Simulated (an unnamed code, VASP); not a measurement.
# B9C41 (B-doped (5,5) graphene nanotube bundle): VASP beside the unnamed code

Wanted: the spread between two codes on one cell, functional and k mesh. The cell is taken from a series of runs on this material, whose earlier steps may have relaxed, scaled, displaced or heated it; both programs get it as it stands.

Method: plane waves, with VASP 6.6.1 beside it; PBEsol, in the unnamed code.

## 1. Starting point

The cell holds 100 atoms: 82 C and 18 B. Cell: a = 10.081 Å, b = 10.081 Å, c = 12.744 Å, α = 90.0°, β = 90.0°, γ = 120.0°. It derives from C (graphene). As first built, before any earlier steps moved the atoms or strained the cell (in the runner's words): graphene sheet (a = 2.46 A) rolled into an (5,5) tube of diameter 6.78 A, 5 periods, hexagonal bundle with 3.3 A between walls, 18 C replaced by B at random; minimised with a classical potential (cell length normal to the plane free). The structure's axis is c.

## 2. The unnamed code: single point, PBEsol, pair 1

The unnamed code runs on its default PAW (the set named soft_2) files.

A single point takes one fixed geometry, so differences don't come from the geometry; what else differs is listed under the comparison.

File input.yaml:

```yaml
crystal:
  lattice:
    - [10.08135, 0.0, 0.0]
    - [-5.04067, 8.7307, 0.0]
    - [0.0, 0.0, 12.7436]
  atoms:
    - { symbol: C, position: [0.37472, 0.07822, 0.08099] }
    - { symbol: C, position: [0.3913, 0.16059, 0.98581] }
    - { symbol: C, position: [0.36719, 0.29012, 0.98227] }
    - { symbol: C, position: [0.33882, 0.34266, 0.08095] }
    - { symbol: C, position: [0.23298, 0.40012, 0.08595] }
    - { symbol: C, position: [0.16084, 0.40038, 0.18372] }
    - { symbol: C, position: [0.99195, 0.3583, 0.97821] }
    - { symbol: B, position: [0.9079, 0.31718, 0.08249] }
    - { symbol: C, position: [0.75307, 0.16541, 0.08882] }
    - { symbol: C, position: [0.7037, 0.08549, 0.18583] }
    - { symbol: B, position: [0.60697, 0.91709, 0.98267] }
    - { symbol: C, position: [0.61306, 0.84293, 0.08784] }
    - { symbol: C, position: [0.63574, 0.7118, 0.08298] }
    - { symbol: C, position: [0.66077, 0.65598, 0.18283] }
    - { symbol: C, position: [0.7517, 0.58265, 0.18295] }
    - { symbol: B, position: [0.82684, 0.56958, 0.0826] }
    - { symbol: C, position: [0.00253, 0.63985, 0.08653] }
    - { symbol: C, position: [0.07925, 0.69636, 0.18508] }
    - { symbol: C, position: [0.22676, 0.83744, 0.1842] }
    - { symbol: C, position: [0.2875, 0.91311, 0.08394] }
    - { symbol: C, position: [0.37614, 0.08076, 0.28706] }
    - { symbol: B, position: [0.41112, 0.16884, 0.18372] }
    - { symbol: C, position: [0.37974, 0.30406, 0.18092] }
    - { symbol: C, position: [0.34602, 0.35232, 0.27941] }
    - { symbol: C, position: [0.23031, 0.39657, 0.28259] }
    - { symbol: C, position: [0.1613, 0.39781, 0.38106] }
    - { symbol: C, position: [0.00424, 0.3645, 0.18232] }
    - { symbol: B, position: [0.90781, 0.3205, 0.28222] }
    - { symbol: C, position: [0.75771, 0.16454, 0.28372] }
    - { symbol: C, position: [0.70621, 0.08661, 0.38206] }
[... 64 atom lines left out ...]
    - { symbol: C, position: [0.76437, 0.59532, 0.97998] }
    - { symbol: C, position: [0.83288, 0.58777, 0.88363] }
    - { symbol: B, position: [0.99878, 0.62018, 0.88599] }
    - { symbol: C, position: [0.08422, 0.68907, 0.98917] }
    - { symbol: C, position: [0.22929, 0.83099, 0.98469] }
    - { symbol: C, position: [0.28839, 0.90335, 0.88344] }
kpoints:
  mp_grid: { grid: [2, 2, 1] }
hamiltonian:
  xc: pbesol
scf:
  occupations: { method: fermi_dirac, width: 0.05 }
output:
  forces: true
  stress: true
  populations: true
  dos:
    method: { smearing: { sigma: 0.08 } }
    de: 0.1
    projected: { site_lists: { B: [B], C: [C] } }
  eigenvalues: true
```

On the command line:

```console
dft run input.yaml --threads 4 --pin off --max-ram 8192MiB --backend cpu --events-out ev --progress --plain --runs-dir out
```

Numbers of over 12 decimals in the logs are rounded to 6 here.

Output:

```text
Engine: dft, aarch64-unknown-linux-gnu
Pseudopotentials: kind: paw
Pseudopotential: C, paw, valence charge 4, recommended cutoff 420 eV (normal), C.paw
Pseudopotential: B, paw, valence charge 3, recommended cutoff 420 eV (normal), B.paw
Functional definition: PBEsol
  exchange = pbesol_x
  correlation = pbesol_c
Crystal: 100 atoms, lattice volume = 1121.657 Å³
Basis set: ecut = 420 eV, 21883 PW (Γ), exchange–correlation on 144×144×180 points (8 copies of the dense FFT grid, shifted against one another)
Bands: 291, of which v1, the nominal top of the filled ones, is band 191 counted from 1 (190 counted from 0)
Symmetry: 1 space group operations
Space group: P1 (ITA 1), of the structure as read, at distance tolerance 1.0e-4 Å
k-points: 4
Non-local potential: C, projectors of the file, l = 0: 2, l = 1: 2, l = 2: 1
Non-local potential: B, projectors of the file, l = 0: 2, l = 1: 2, l = 2: 1
PAW form: soft (Blöchl's): semilocal exchange-correlation on the pseudo side does not see the compensation charge
PAW frozen core: C, regenerated for the run's functional, and the local potential with it (the file was generated under x = pbe(κ = 0.804, μ = 0.219515), c = pbe(β = 0.066725))
PAW frozen core: B, regenerated for the run's functional, and the local potential with it (the file was generated under x = pbe(κ = 0.804, μ = 0.219515), c = pbe(β = 0.066725))
PAW one-centre angular grid: C, 110 points (default); XC on 64 Gauss nodes
PAW one-centre angular grid: B, 110 points (default); XC on 64 Gauss nodes
Initial density: superposition of atomic densities (neutral atoms: chi_scale 0, normalization atom), corrected by the library's trained network
Initial wavefunctions: pseudopotential atomic-orbital guess
Functional: x = pbesol(κ = 0.804, μ = 0.123457), c = pbesol(β = 0.046)
SCF iter   1: F=—  HF=-22937.699097 eV  |F-HF|=—  |Δ(HF+E_count)|=         —  Δρ=8.86e-3  dr2=1.13e0  ethr=1.77e-3  ⟨swp⟩=6.0  Hψ=5209  notcnv=0  defer=273
preconditioner: auto → LDOS  [metal: Δε(μ)=0.033 eV  Ē_g=13.412 eV  σ=0.050 eV  W_gap=0.16  n_scr=224 (ndim 8)  ℏωp=21.7 eV  f_vac=0.173  D(μ)=18.59/eV (n_scr^D=96)  β→1.0]
SCF iter   2: F=—  HF=-22937.578411 eV  |F-HF|=—  |Δ(HF+E_count)|=   1.21e-1  Δρ=3.54e-3  dr2=2.41e-1  ethr=2.96e-4  ⟨swp⟩=2.0  Hψ=1861  notcnv=0  defer=332
SCF iter   3: F=—  HF=-22937.536356 eV  |F-HF|=—  |Δ(HF+E_count)|=   4.21e-2  Δρ=1.30e-3  dr2=4.49e-2  ethr=6.31e-5  ⟨swp⟩=2.0  Hψ=1528  notcnv=0  defer=332
SCF iter   4: F=—  HF=-22937.527929 eV  |F-HF|=—  |Δ(HF+E_count)|=   8.43e-3  Δρ=4.51e-4  dr2=5.27e-3  ethr=1.18e-5  ⟨swp⟩=2.0  Hψ=1406  notcnv=0  defer=332
SCF iter   5: F=—  HF=-22937.527299 eV  |F-HF|=—  |Δ(HF+E_count)|=   6.29e-4  Δρ=1.95e-4  dr2=8.84e-4  ethr=1.38e-6  ⟨swp⟩=2.2  Hψ=1551  notcnv=0  defer=332
SCF iter   6: F=—  HF=-22937.527176 eV  |F-HF|=—  |Δ(HF+E_count)|=   1.23e-4  Δρ=7.55e-5  dr2=1.35e-4  ethr=2.31e-7  ⟨swp⟩=2.0  Hψ=1489  notcnv=0  defer=332
SCF iter   7: F=—  HF=-22937.527159 eV  |F-HF|=—  |Δ(HF+E_count)|=   1.70e-5  Δρ=3.11e-5  dr2=2.27e-5  ethr=3.54e-8  ⟨swp⟩=2.0  Hψ=1514  notcnv=0  defer=332
SCF iter   8: F=—  HF=-22937.526643 eV  |F-HF|=—  |Δ(HF+E_count)|=   5.16e-4  Δρ=1.14e-5  dr2=2.79e-6  ethr=5.94e-9  ⟨swp⟩=2.0  Hψ=1679  notcnv=0  defer=332
SCF iter   9: F=—  HF=-22937.526642 eV  |F-HF|=—  |Δ(HF+E_count)|=   3.28e-7  Δρ=4.72e-6  dr2=3.99e-7  ethr=7.31e-10  ⟨swp⟩=2.0  Hψ=1523  notcnv=0  defer=332
SCF iter  10: F=-22937.526642 eV  HF=-22937.526642 eV  |F-HF|=5.26e-8  |Δ(HF+E_count)|=   4.13e-8  Δρ=1.94e-6  dr2=7.03e-8  ethr=2.62e-11  ⟨swp⟩=22.2  Hψ=8139  notcnv=0
SCF 1 converged in 10 iterations: F = -22937.526642 eV  dr2 = 7.03e-8
  greatest PAW one-centre occupation: 0.683 electrons in one spin orbital (limit 2), on the C atom at site 6 (counted from 0), in its partial waves of l = 0
SCF converged after 10 iterations
Free energy (F): -22937.526642 eV
Harris-Foulkes:  -22937.526642 eV  (|F-HF|=5.26e-8)
Internal energy: -22937.363638 eV  (E = F + TS)
E sigma→0 (E₀):  -22937.445140 eV
Entropy (-TS):   -0.163005 eV (-1.630 meV/atom)
Fermi energy:    3.470632 eV
--- Per-component energies (eV) ---
  E_band       = -1432.156336
  E_kinetic    = 8201.617907
  E_local      = -19943.292355  (includes V_loc(G=0)·N_el)
  E_nonlocal   = 2462.382312
  E_hartree    = 6965.101053
  E_xc         = -4438.181130
  E_vxc        = -5482.438269  (∫ρ·V_xc dr)
  E_paw        = -9174.588576  (= ΣΔE_a)
  E_vpaw       = -600.627794  (= ΣTr[D̂ρ^β])
  E_aug_tail   = 0.000532  (compensation charges beyond the density's cutoff)
  E_ewald      = -7012.398418
  E_core_change = 1.995038  (= ΣΔE_core)
  E_smearing   = -0.163005  (= −TS)
  E_closure    = 0.000000  (closes the sum)
  Σ components = -22937.526642   (vs F -22937.526642, Δ=0.00e0)
--- Forces (eV/Å), atoms counted from 1 ---
  atom   1  C      0.04240973    -0.02520734     0.41132277
[...]
k-point 2: bands = [... 187 lower, 3.1805, 3.2589, 3.2722, 3.3546, 3.4778, 3.6023, 3.7122, 3.8880, ... 96 higher]
  k-point 3: bands = [... 187 lower, 3.1761, 3.1858, 3.2987, 3.4230, 3.5714, 3.7207, 3.8606, 4.0422, ... 96 higher]
--- Löwdin populations: 100 sites ---
  site symbol       q [e]
     0      C      4.0242
     1      C      4.0238
     2      C      3.9310
     3      C      3.9329
     4      C      4.0271
     5      C      3.9188
     6      C      4.0768
     7      B      2.8775
     8      C      4.0852
     9      C      3.9072
    10      B      2.9580
    11      C      4.0337
    12      C      3.9384
    13      C      3.9239
    14      C      4.1302
    15      B      2.8706
    16      C      4.0101
    17      C      3.9298
    18      C      3.9455
    19      C      3.9360
    20      C      4.0340
    21      B      2.8593
    22      C      4.0175
    23      C      4.0044
[...]
92      C      3.9462
    93      C      3.9451
    94      C      4.0269
    95      C      3.9995
    96      B      2.8510
    97      C      4.0158
    98      C      3.9259
    99      C      4.0252
  spilling = 0.008421 (of n_electrons = 382.000000)
```

The job ended after 70 s (4 threads of Arm Neoverse V2, shared host; peak memory 6 GiB).

Reading the cycles: dr2 is the Hartree energy of the density residual (eV), the measure of convergence; HF is the Harris–Foulkes estimate of the energy, which meets the free energy F at convergence.

## 3. VASP: single point, PBEsol, pair 1

The same cell, functional, mesh and smearing now go to VASP, with its own data sets.

Lines of VASP's logs that name or quote its potential files are left out.

File INCAR:

```
SYSTEM = B9C41
PREC = Accurate
ENCUT = 600
EDIFF = 1E-06
NELM = 120
ISMEAR = -1
SIGMA = 0.05
LREAL = Auto
ALGO = Normal
GGA = PS
NBANDS = 264
LORBIT = 11
LWAVE = .FALSE.
LCHARG = .FALSE.
ISIF = 2
LASPH = .TRUE.
GGA_COMPAT = .FALSE.
KPAR = 4
```

File POSCAR:

```
B9C41
1.0
   10.0813500000      0.0000000000      0.0000000000
   -5.0406700000      8.7307000000      0.0000000000
    0.0000000000      0.0000000000     12.7436000000
C B
82 18
Direct
    0.3747200000      0.0782200000      0.0809900000
    0.3913000000      0.1605900000      0.9858100000
    0.3671900000      0.2901200000      0.9822700000
    0.3388200000      0.3426600000      0.0809500000
    0.2329800000      0.4001200000      0.0859500000
    0.1608400000      0.4003800000      0.1837200000
    0.9919500000      0.3583000000      0.9782100000
    0.7530700000      0.1654100000      0.0888200000
    0.7037000000      0.0854900000      0.1858300000
    0.6130600000      0.8429300000      0.0878400000
    0.6357400000      0.7118000000      0.0829800000
    0.6607700000      0.6559800000      0.1828300000
    0.7517000000      0.5826500000      0.1829500000
    0.0025300000      0.6398500000      0.0865300000
    0.0792500000      0.6963600000      0.1850800000
    0.2267600000      0.8374400000      0.1842000000
    0.2875000000      0.9131100000      0.0839400000
    0.3761400000      0.0807600000      0.2870600000
    0.3797400000      0.3040600000      0.1809200000
    0.3460200000      0.3523200000      0.2794100000
    0.2303100000      0.3965700000      0.2825900000
    0.1613000000      0.3978100000      0.3810600000
    0.0042400000      0.3645000000      0.1823200000
    0.7577100000      0.1645400000      0.2837200000
    0.7062100000      0.0866100000      0.3820600000
    0.6316700000      0.9209600000      0.1858900000
    0.6183500000      0.8436100000      0.2843200000
    0.6329600000      0.7075200000      0.2831700000
    0.6615400000      0.6557400000      0.3828800000
    0.7597700000      0.5893800000      0.3863300000
[... 64 atom lines left out ...]
    0.9941800000      0.6199500000      0.6806500000
    0.3892800000      0.0803800000      0.8836900000
    0.1659600000      0.4177900000      0.9818500000
    0.9978800000      0.3689900000      0.7815700000
    0.6838100000      0.0898100000      0.9826100000
    0.9987800000      0.6201800000      0.8859900000
```

File KPOINTS:

```
Automatic mesh
0
Gamma
2 2 1
0 0 0
```

PAW data sets: C and B (PBE family, release 64).

On the command line:

```console
mpirun -np 8 vasp_std
```

Output:

```text
[banner, memory and clock lines left out]
running    8 mpi-ranks, on    1 nodes
[...]
|                                                                             |
|           W    W    AA    RRRRR   N    N  II  N    N   GGGG   !!!           |
|           W    W   A  A   R    R  NN   N  II  NN   N  G    G  !!!           |
|           W    W  A    A  R    R  N N  N  II  N N  N  G       !!!           |
|           W WW W  AAAAAA  RRRRR   N  N N  II  N  N N  G  GGG   !            |
|           WW  WW  A    A  R   R   N   NN  II  N   NN  G    G                |
|           W    W  A    A  R    R  N    N  II  N    N   GGGG   !!!           |
|                                                                             |
|     For optimal performance we recommend to set                             |
|       NCORE = 2 up to number-of-cores-per-socket                            |
|     NCORE specifies how many cores store one orbital (NPAR=cpu/NCORE).      |
|     This setting can greatly improve the performance of VASP for DFT.       |
[...]
|                                                                             |
|     You enforced a specific xc type in the INCAR file but a different       |
|     [... a line on the potential file left out ...]
|     I HOPE YOU KNOW WHAT YOU ARE DOING!                                     |
|                                                                             |

 LDA part: xc-table for (Slater+PW92), standard interpolation
 POSCAR, INCAR and KPOINTS ok, starting setup
[...]
entering main loop
       N       E                     dE             d eps       ncg     rms          rms(c)
DAV:   1     0.186374490905E+04    0.18637E+04   -0.19778E+05  2112   0.146E+03
DAV:   2    -0.726181853094E+03   -0.25899E+04   -0.24364E+04  2640   0.297E+02
DAV:   3    -0.939924155433E+03   -0.21374E+03   -0.20917E+03  2488   0.827E+01
DAV:   4    -0.946222893342E+03   -0.62987E+01   -0.62581E+01  2664   0.152E+01
[...]
DAV:  18    -0.878797520619E+03    0.45420E-05   -0.74273E-06  2128   0.585E-03    0.281E-03
DAV:  19    -0.878797521836E+03   -0.12173E-05   -0.20875E-06  1824   0.282E-03    0.132E-03
DAV:  20    -0.878797522447E+03   -0.61050E-06   -0.47211E-07  1584   0.135E-03
   1 F= -.87879752E+03 E0= -.87871584E+03  d E =-.163358E+00
```

Hardware: 8 MPI ranks of Intel Xeon Platinum 8259CL at 2.50GHz (Skylake/Cascade Lake), shared host.

From OUTCAR (step 3):

```text
  FREE ENERGIE OF THE ION-ELECTRON SYSTEM (eV)
  ---------------------------------------------------
  free  energy   TOTEN  =      -878.7975224467 eV

  energy  without entropy=     -878.6341640958  energy(sigma->0) =     -878.71584327
```

The run ends at a pressure of -2.61 GPa, with forces up to 7.9 eV/Å.

## 4. Comparison

Known differences besides the potentials themselves: the cutoff is 420 eV in the unnamed code and 600 eV in VASP (PREC = Accurate, projectors in real space); the unnamed code makes its cores anew for this functional, VASP keeps those of its PBE data sets. Total energies have different zeros and are not compared.

Both answers:

```csv
quantity,unnamed code,VASP,difference
pressure (GPa),-2.79,-2.61,-0.19
```

Forces on 10 of the 100 atoms, those with the largest forces and the largest differences (eV/Å; atoms numbered as in POSCAR):

```csv
atom,"unnamed code x, y, z","VASP x, y, z"
C7,"-0.610, 0.370, -1.177","-0.593, 0.392, -1.153"
C22,"-2.349, -0.504, 0.870","-2.345, -0.492, 0.868"
C36,"0.769, -1.011, -0.936","0.765, -0.973, -0.938"
C58,"-0.871, 1.208, -0.367","-0.898, 1.200, -0.344"
B84,"0.444, -3.560, -0.250","0.431, -3.572, -0.247"
B89,"2.609, -2.019, -6.182","2.625, -2.015, -6.200"
B90,"-3.188, 2.065, 6.856","-3.189, 2.081, 6.868"
B94,"-6.273, -1.453, 0.081","-6.285, -1.476, 0.082"
B95,"6.606, 1.803, 0.004","6.626, 1.791, 0.002"
B99,"-0.301, 3.348, 0.836","-0.314, 3.358, 0.837"
```

The forces differ by 13 meV/Å r.m.s., which is 1.2 % of the r.m.s. force of 1.084 eV/Å (both taken over all components). Where the cell holds vacuum, a pressure given here is an average over it and none of the material.

(Part 1 of 2 ends here.)

[Lines on the potential files, build, host, timing and source positions are cut from VASP's logs without a mark.]

[Logs are printed without paths, hosts, clocks, repeated set-up lines and the standing remarks that a program may print on its own settings, such as how far it seeks lower states.]

[Hosts, paths, dates, database ids (printed as entryN), source tags and the programs' standing remarks are cut or masked in the printed files.]

[VASP runs that did not converge can be left out without a line of their own.]
